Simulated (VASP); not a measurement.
Data:

```xyz
3
Lattice="1.4989 -2.5962 0.0000 1.4989 2.5962 0.0000 0.0000 0.0000 3.2711" Properties=species:S:1:pos:R:3 pbc="T T T"
Al     0.0000     0.0000     3.2711
B      1.4989     0.8654     1.6356
B      1.4989    -0.8654     1.6356
```

The numbers are results of PBEsol GGA, VASP's PBE PAW potentials (set 64) (plane waves; VASP), not measurements. Settings: 600 eV cut-off, 12×12×10 Γ-centred mesh, first-order Methfessel-Paxton smearing of 0.10 eV, potentials Al B.

Energy and stress use the plane-wave basis of the starting cell.

Q: The ions, cell shape and volume at an external pressure of 20.0 GPa are relaxed. Which structure does the run end with?

A: 
```xyz
3
Lattice="1.4621 -2.5324 0.0000 1.4621 2.5324 0.0000 0.0000 0.0000 3.1361" Properties=species:S:1:pos:R:3 pbc="T T T"
Al     0.0000     0.0000     0.0000
B      1.4621     0.8441     1.5681
B      1.4621    -0.8441     1.5681
```
Space group P6/mmm (191), at a tolerance of 0.03 Å.

Q: How do energy and volume change from the first to the last step?

A: The energy (σ→0) changes by +42.5 meV/atom and the volume by -8.8 %, in 9 ionic steps.

The compound is AlB2 in the AlB2 type structure. This run relaxes it under an external pressure of 20 GPa. Symmetry was kept, so distortions that lower it aren't found. The electron count is odd and the run is not spin-polarised, which forces a metal.
